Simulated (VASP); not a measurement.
Set up this calculation in VASP 6.6.1, as an ASE script.

* Task: band structure
* Functional: LDA
* Potentials or basis: VASP PAW LDA potentials, release 64 (Li_GW, Sb_d_GW, P_GW)
* Cutoff: 550 eV
* k mesh: 7 × 7 × 3
* Occupations: fermi-dirac, width 0.02 eV
* Spin: spin-orbit coupling, no magnetisation
* Further INCAR settings: ALGO = Normal; EDIFF = 1.00e-06; NBANDS = 36; ISYM = 0

The structure of Li2SbP lies in Li2SbP.cif:

```cif
data_Li2SbP
_cell_length_a 3.04201092
_cell_length_b 3.04201091
_cell_length_c 7.34069369
_cell_angle_alpha 90.00000000
_cell_angle_beta 90.00000000
_cell_angle_gamma 119.99999992
_space_group_name_H-M_alt 'P1'
_space_group_name_Hall 'P 1'
_space_group_IT_number 1
loop_
_space_group_symop_operation_xyz
'x,y,z'
loop_
_atom_site_label
_atom_site_type_symbol
_atom_site_symmetry_multiplicity
_atom_site_Wyckoff_symbol
_atom_site_fract_x
_atom_site_fract_y
_atom_site_fract_z
_atom_site_occupancy
Li1 Li 1 a 0.0000000000 0.0000000000 0.6970943800 1
Li2 Li 1 a 0.0000000000 0.0000000000 0.3029056200 1
Sb1 Sb 1 a 0.6666666700 0.3333333300 0.0000000000 1
P1 P 1 a 0.6666666700 0.3333333300 0.5000000000 1
```

The cell was built by a generator and needn't be a form met in nature.

The cell isn't the ideal one: volume scaled by 0.88.

The input as run:

run.py

```python
from ase.calculators.vasp import Vasp
from ase.dft.bandgap import bandgap
from ase.io import read

atoms = read('Li2SbP.cif')
calc = Vasp(
    directory='calc',
    xc='lda',
    pp='LDA',
    setups={'base': 'minimal', 'Li': '_GW', 'Sb': '_d_GW', 'P': '_GW'},
    prec='Accurate',
    encut=550,
    ediff=1e-06,
    ismear=-1,
    sigma=0.02,
    lreal=False,
    lasph=True,
    nelm=100,
    algo='Normal',
    isif=2,
    lwave=False,
    lcharg=True,
    lnoncollinear=True,
    lorbit=11,
    lsorbit=True,
    gga_compat=False,
    kpts=[7, 7, 3],
    gamma=True,
    nbands=36,
)
atoms.calc = calc

print('energy (eV):', atoms.get_potential_energy())
print('free energy (eV):', atoms.get_potential_energy(force_consistent=True))
efermi = calc.get_fermi_level()
print('Fermi level (eV):', efermi)
path = atoms.cell.bandpath(npoints=60, eps=1e-4)
print('path:', path.path)
calc.set(kpts=path.kpts, reciprocal=True, icharg=11, isym=0, lcharg=False)
calc.calculate(atoms)
print('gap on the path (eV):', bandgap(calc, efermi=efermi)[0])
print('direct gap on the path (eV):', bandgap(calc, efermi=efermi, direct=True)[0])
```

Potentials or basis: VASP PAW LDA potentials, release 64 (Li_GW, Sb_d_GW, P_GW).

Launch:

```sh
$ python run.py
```

Run time: 10 min on 1 thread of AMD EPYC 9R45 (Zen 5) (shared host), peak memory 0.36 GiB.
